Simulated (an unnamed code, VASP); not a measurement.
## Cross-check of ZnS between VASP and the unnamed code

Aim: how closely do two programs agree when they are given the same cell, functional and k mesh? The cell is generated by rule, not measured, and may not be a known phase. Of the first pair: The structure shown is the start of the unnamed-code relaxation below; VASP solves that cell, so the two are compared at the walk's first step.

Program: the unnamed code. Level of theory: plane waves, with VASP 6.6.1 beside it; PBE. Results are calculated unless marked as measured.

## (1) The starting structure

Symmetry: R3m, No. 160, trigonal system. Conventional cell: a = 4.031 Å, b = 4.031 Å, c = 9.136 Å, α = 90.00°, β = 90.00°, γ = 120.00°. Nearest to Zn lie 4 S at 2.28 to 2.45 Å. Nearest to S lie 4 Zn at 2.28 to 2.45 Å. Farther neighbours and most contacts between anions are not listed.

As a file:

```cif
data_structure
_symmetry_space_group_name_H-M 'R3m:H'
_symmetry_Int_Tables_number 160
_cell_length_a 4.0310
_cell_length_b 4.0310
_cell_length_c 9.1357
_cell_angle_alpha 90.000
_cell_angle_beta 90.000
_cell_angle_gamma 120.000
_cell_volume 128.56
loop_
_atom_site_label
_atom_site_type_symbol
_atom_site_symmetry_multiplicity
_atom_site_Wyckoff_symbol
_atom_site_fract_x
_atom_site_fract_y
_atom_site_fract_z
_atom_site_occupancy
Zn1 Zn 3 a 0.00000 0.00000 0.00000 1
S1 S 3 a 0.33333 0.66667 0.91667 1
```

## (2) the unnamed code: relaxation, PBE

The unnamed code runs on its default PAW (the set named soft_2) files.

The two programs are compared at the cell with which this relaxation starts, whose forces are those of its first step.

input.yaml reads:

```yaml
crystal:
  lattice:
    - [4.031, 0.0, 0.0]
    - [-2.0155, 3.4909484027, 0.0]
    - [0.0, 0.0, 9.1357255249]
  atoms:
    - { symbol: Zn, position: [0.0, 0.0, 0.0] }
    - { symbol: S, position: [0.0, 0.0, 0.25] }
    - { symbol: Zn, position: [0.3333333333, 0.6666666667, 0.3333333333] }
    - { symbol: S, position: [0.3333333333, 0.6666666667, 0.5833333333] }
    - { symbol: Zn, position: [0.6666666667, 0.3333333333, 0.6666666667] }
    - { symbol: S, position: [0.6666666667, 0.3333333333, 0.9166666667] }
kpoints:
  mp_grid: { grid: [6, 6, 4] }
scf:
  occupations: { method: fixed }
  max_iter: 120
hamiltonian:
  xc: pbe
output: {}
relax:
  f_tol: 0.01
  max_steps: 40
  cell: { fix: [a, b, angles] }
```

Started as:

```sh
dft run input.yaml --threads 4 --pin off --max-ram 8192MiB --backend cpu --events-out ev --progress --plain --runs-dir out
```

Numbers of over 12 decimals in the logs are rounded to 6 here.

What it wrote:

```text
Engine: dft, aarch64-unknown-linux-gnu
Pseudopotentials: kind: paw
Pseudopotential: Zn, paw, valence charge 12, recommended cutoff 420 eV (normal), Zn.paw
Pseudopotential: S, paw, valence charge 6, recommended cutoff 420 eV (normal), S.paw
Functional definition: PBE
  parameter kappa = 0.804
  parameter beta = 0.066725
  exchange = pbe_x(kappa = kappa, mu = beta*pi^2/3)
  correlation = pbe_c(beta = beta)
Crystal: 6 atoms, lattice volume = 128.558 Å³
Basis set: ecut = 420 eV, 2551 PW (Γ), exchange–correlation on 54×54×128 points (8 copies of the dense FFT grid, shifted against one another)
Bands: 33, of which v1, the nominal top of the filled ones, is band 27 counted from 1 (26 counted from 0)
Symmetry: 18 space group operations
Space group: R3m (ITA 160), of the structure as read, at distance tolerance 5.0e-5 Å
k-points: 24 of 144 (time reversal used)
Non-local potential: Zn, projectors of the file, l = 0: 2, l = 1: 2, l = 2: 3, l = 3: 1
Non-local potential: S, projectors of the file, l = 0: 2, l = 1: 2, l = 2: 2
PAW form: soft (Blöchl's): semilocal exchange-correlation on the pseudo side does not see the compensation charge
PAW one-centre angular grid: Zn, 590 points (default); XC on 64 Gauss nodes
PAW one-centre angular grid: S, 110 points (default); XC on 64 Gauss nodes
Initial density: superposition of atomic densities (neutral atoms: chi_scale 0, normalization atom), corrected by the library's trained network
Initial wavefunctions: pseudopotential atomic-orbital guess
Functional: x = pbe(κ = 0.804, μ = 0.219515), c = pbe(β = 0.066725)
SCF iter   1: F=—  HF=-12667.931435 eV  |F-HF|=—  |Δ(HF+E_count)|=         —  Δρ=6.60e-4  dr2=8.58e-4  ethr=1.77e-3  ⟨swp⟩=5.0  Hψ=2892  notcnv=0  defer=79
preconditioner: auto → Resta (q_TF=auto, 2.361 Å⁻¹)  ε∞=6.5  [insulator: Δε(μ)=1.619 eV  Ē_g=10.256 eV  n_scr=36 (ndim 8)  ℏωp=24.1 eV  f_vac=0.048  ε∞_Penn≈6.5]
SCF iter   2: F=—  HF=-12667.932165 eV  |F-HF|=—  |Δ(HF+E_count)|=   7.30e-4  Δρ=4.08e-4  dr2=2.07e-4  ethr=1.59e-6  ⟨swp⟩=3.0  Hψ=1961  notcnv=0  defer=88
SCF iter   3: F=—  HF=-12667.932262 eV  |F-HF|=—  |Δ(HF+E_count)|=   9.63e-5  Δρ=2.24e-4  dr2=4.33e-5  ethr=3.83e-7  ⟨swp⟩=2.0  Hψ=1375  notcnv=0  defer=58
automatic band count: iteration 3 solves 32 bands in place of 33: the levels show a gap, and the empty bands left out lie too high to hold charge; the band table lists the bands solved (type scf.n_extra_bands for more)
SCF iter   4: F=—  HF=-12667.932255 eV  |F-HF|=—  |Δ(HF+E_count)|=   6.83e-6  Δρ=6.74e-5  dr2=5.16e-6  ethr=8.01e-8  ⟨swp⟩=2.0  Hψ=1329  notcnv=0  defer=23
SCF iter   5: F=—  HF=-12667.932260 eV  |F-HF|=—  |Δ(HF+E_count)|=   5.17e-6  Δρ=3.21e-5  dr2=1.74e-6  ethr=9.55e-9  ⟨swp⟩=2.1  Hψ=988  notcnv=0  defer=24
SCF iter   6: F=-12667.932263 eV  HF=-12667.932263 eV  |F-HF|=1.85e-7  |Δ(HF+E_count)|=   3.11e-6  Δρ=8.30e-6  dr2=9.65e-8  ethr=1.85e-10  ⟨swp⟩=3.0  Hψ=3280  notcnv=0
SCF 1 converged in 6 iterations: F = -12667.932263 eV  dr2 = 9.65e-8
  greatest PAW one-centre occupation: 0.984 electrons in one spin orbital (limit 2), on the Zn atom at site 4 (counted from 0), in its partial waves of l = 2
relax step   1: F+E_penalty+E_count = -12667.93226328 eV  Δ(F+E_penalty+E_count) = +0.000e0 eV  max|allowed force component| = 4.242e-1 eV/Å  Δτ_max = 0.0000 Å  P = -3.042 GPa  Ω = 128.558 Å³  fix = [a, b, alpha, beta, gamma]  reactions: a -5.964, b -5.964 GPa  (6 SCF iters, dr2 threshold 1.00e-7 eV, accepted)
[...]
relax step   2: F+E_penalty+E_count = -12667.95677094 eV  Δ(F+E_penalty+E_count) = -2.451e-2 eV  max|allowed force component| = 2.672e-1 eV/Å  Δτ_max = 0.0102 Å  P = -3.375 GPa  Ω = 128.811 Å³  energy of the carried Pulay correction = -8.905e-5 eV  fix = [a, b, alpha, beta, gamma]  reactions: a -5.928, b -5.928 GPa  (5 SCF iters, dr2 threshold 6.00e-7 eV, accepted)
[...]
relax step   3: F+E_penalty+E_count = -12667.97475662 eV  Δ(F+E_penalty+E_count) = -1.799e-2 eV  max|allowed force component| = 3.659e-2 eV/Å  Δτ_max = 0.0184 Å  P = -3.783 GPa  Ω = 129.084 Å³  energy of the carried Pulay correction = -1.852e-4 eV  fix = [a, b, alpha, beta, gamma]  reactions: a -5.833, b -5.833 GPa  (6 SCF iters, dr2 threshold 6.00e-7 eV, accepted)
[...]
relax step   4: F+E_penalty+E_count = -12667.97516021 eV  Δ(F+E_penalty+E_count) = -4.036e-4 eV  max|allowed force component| = 2.597e-4 eV/Å  Δτ_max = 0.0028 Å  P = -3.887 GPa  Ω = 129.240 Å³  energy of the carried Pulay correction = -2.399e-4 eV  fix = [a, b, alpha, beta, gamma]  reactions: a -5.834, b -5.834 GPa  (5 SCF iters, dr2 threshold 2.50e-7 eV, accepted)
[...]
relax step   5: F+E_penalty+E_count = -12667.97543241 eV  Δ(F+E_penalty+E_count) = -2.722e-4 eV  max|allowed force component| = 2.862e-4 eV/Å  Δτ_max = 0.0000 Å  P = -3.888 GPa  Ω = 129.240 Å³  fix = [a, b, alpha, beta, gamma]  reactions: a -5.836, b -5.836 GPa  stress off target by 6.29e-3 GPa on what of the cell is left free  SCF on the basis re-selected at this cell (its energy is not comparable with the rows above)  (6 SCF iters)
basis re-selected at this cell: Δ(F+E_penalty+E_count) = -2.722e-4 eV, ΔP = -0.001 GPa vs the last step (what re-selecting the basis moved, of the pressure what is left beyond the Pulay correction that the steps carried, after the strain that the cell walked since its last selection, with what the two solves' SCF thresholds leave and, on support functions, any second-order correction that the steps lacked; it is no m [...]
SCF converged after 6 iterations
Free energy (F): -12667.975432 eV
Harris-Foulkes:  -12667.975432 eV  (|F-HF|=1.82e-11)
Internal energy: -12667.975432 eV  (E = F + TS)
E sigma→0 (E₀):  -12667.975432 eV
Fermi energy:    4.860849 eV
--- Per-component energies (eV) ---
  E_band       = -28.710813
  E_kinetic    = 708.588915
  E_local      = -6292.714992  (includes V_loc(G=0)·N_el)
  E_nonlocal   = 1930.531783
  E_hartree    = 2625.553843
  E_xc         = -699.510556
  E_vxc        = -413.704375  (∫ρ·V_xc dr)
  E_paw        = -7288.554467  (= ΣΔE_a)
  E_vpaw       = -1212.518845  (= ΣTr[D̂ρ^β])
  E_aug_tail   = -0.001082  (compensation charges beyond the density's cutoff)
  E_ewald      = -3651.868877
  E_smearing   = -0.000000  (= −TS)
  E_closure    = -0.000000  (closes the sum)
  Σ components = -12667.975432   (vs F -12667.975432, Δ=0.00e0)
--- Forces (eV/Å), atoms counted from 1 ---
  atom   1  Zn    -0.00000000     0.00000000     0.00028642
  atom   2  S      0.00000000    -0.00000000    -0.00028597
  atom   3  Zn    -0.00000000     0.00000000     0.00028642
  atom   4  S     -0.00000000    -0.00000000    -0.00028597
  atom   5  Zn    -0.00000000     0.00000000     0.00028642
  atom   6  S     -0.00000000    -0.00000000    -0.00028597
  max |Σ_I F_I| component: 1.35e-6 eV/Å
--- Stress (GPa, compression-positive) ---
       -5.835524       0.000000      -0.000000
        0.000000      -5.835524      -0.000000
       -0.000000      -0.000000       0.006294
  P = ⅓ Tr σ = -3.8883 GPa (-38.883 kbar)
--- Relaxed structure (4 steps of the walk, 4 accepted, 1 SCFs on fresh bases) ---
  F+E_penalty+E_count = -12667.97543241 eV   max|allowed force component| = 2.862e-4 eV/Å   (the final SCF, on the basis selected at the relaxed cell)
  cell:  # Å, volume = 129.2399 Å³
    - [4.031000, 0, 0]
    - [-2.015500, 3.490948, 0]
    - [0, 0, 9.184179]
  atoms:
    - { symbol: Zn, position: [0, 0, -0.00342936] }
    - { symbol: S, position: [0, 0, 0.253429] }
    - { symbol: Zn, position: [0.333333, 0.666667, 0.329904] }
    - { symbol: S, position: [0.333333, 0.666667, 0.586763] }
    - { symbol: Zn, position: [0.666667, 0.333333, 0.663237] }
    - { symbol: S, position: [0.666667, 0.333333, 0.920096] }
```

The job ended after 17 s (4 threads of Arm Neoverse N1, shared host; peak memory 0.42 GiB).

Reading the cycles: dr2 is the Hartree energy of the density residual (eV), the measure of convergence; HF is the Harris–Foulkes estimate of the energy, which meets the free energy F at convergence.

## (3) VASP: single point, PBE, start cell, pair 1

The same cell, functional and mesh now go to VASP, with its own data sets.

Lines of VASP's logs that name or quote its potential files are left out.

INCAR reads:

```
SYSTEM = ZnS
PREC = Accurate
ENCUT = 400
EDIFF = 1E-06
NELM = 120
ISMEAR = 0
SIGMA = 0.01
LREAL = .FALSE.
ALGO = Normal
GGA = PE
NBANDS = 33
LORBIT = 11
LWAVE = .FALSE.
LCHARG = .FALSE.
ISIF = 2
LASPH = .TRUE.
GGA_COMPAT = .FALSE.
EFERMI = MIDGAP
KPAR = 2
```

POSCAR reads:

```
ZnS
1.0
    4.0310000000      0.0000000000      0.0000000000
   -2.0155000000      3.4909480000      0.0000000000
    0.0000000000      0.0000000000      9.1357260000
Zn S
3 3
Direct
    0.0000000000      0.0000000000      0.0000000000
    0.3333333811      0.6666667622      0.3333333333
    0.6666666189      0.3333332378      0.6666666667
    0.0000000000      0.0000000000      0.2499999453
    0.3333333811      0.6666667622      0.5833332786
    0.6666666189      0.3333332378      0.9166666119
```

KPOINTS reads:

```
Automatic mesh
0
Gamma
6 6 4
0 0 0
```

Potentials, in the order of the species: Zn and S (PBE family, release 64).

Started as:

```sh
mpirun -np 2 vasp_std
```

What it wrote:

```text
[banner, memory and clock lines left out]
running    2 mpi-ranks, on    1 nodes
 distrk:  each k-point on    1 cores,    2 groups
 distr:  one band on    1 cores,    1 groups

 POSCAR found type information on POSCAR ZnS
 POSCAR found :  2 types and       6 ions
 LDA part: xc-table for (Slater+PW92), standard interpolation
 POSCAR, INCAR and KPOINTS ok, starting setup
 FFT: planning ... GRIDC
 FFT: planning ... GRID_SOFT
 FFT: planning ... GRID
 WAVECAR not read
 entering main loop
       N       E                     dE             d eps       ncg     rms          rms(c)
DAV:   1     0.354334370155E+03    0.35433E+03   -0.22239E+04  1584   0.160E+03
DAV:   2     0.180025652309E+02   -0.33633E+03   -0.32754E+03  1642   0.360E+02
DAV:   3    -0.204921803471E+02   -0.38495E+02   -0.38253E+02  1863   0.124E+02
DAV:   4    -0.216055281747E+02   -0.11133E+01   -0.11109E+01  1917   0.216E+01
DAV:   5    -0.216254900590E+02   -0.19962E-01   -0.19953E-01  1931   0.287E+00    0.106E+01
DAV:   6    -0.202636313973E+02    0.13619E+01   -0.30465E+00  2358   0.418E+01    0.842E+00
DAV:   7    -0.203127021507E+02   -0.49071E-01   -0.27653E+00  1746   0.784E+00    0.363E+00
DAV:   8    -0.202874104577E+02    0.25292E-01   -0.20530E-01  2016   0.474E+00    0.102E+00
DAV:   9    -0.202880766037E+02   -0.66615E-03   -0.28182E-02  2099   0.265E+00    0.299E-01
DAV:  10    -0.202884383936E+02   -0.36179E-03   -0.28073E-03  1861   0.452E-01    0.158E-01
DAV:  11    -0.202888012896E+02   -0.36290E-03   -0.40722E-04  1711   0.113E-01    0.904E-02
DAV:  12    -0.202888296744E+02   -0.28385E-04   -0.42834E-05  1910   0.578E-02    0.134E-02
DAV:  13    -0.202888323129E+02   -0.26384E-05   -0.77251E-06  1830   0.213E-02    0.106E-02
DAV:  14    -0.202888346530E+02   -0.23402E-05   -0.33997E-06  1401   0.970E-03    0.398E-03
DAV:  15    -0.202888346678E+02   -0.14761E-07   -0.48008E-07  1343   0.112E-02
   1 F= -.20288835E+02 E0= -.20288835E+02  d E =0.000000E+00
```

[end of part 1 of 2]

[Lines on the potential files, build, host, timing and source positions are cut from VASP's logs without a mark.]

[Logs are printed without paths, hosts, clocks, repeated set-up lines and the standing remarks that a program may print on its own settings, such as how far it seeks lower states.]

[Hosts, paths, dates, database ids (printed as entryN), source tags and the programs' standing remarks are cut or masked in the printed files.]

[VASP runs that did not converge can be left out without a line of their own.]
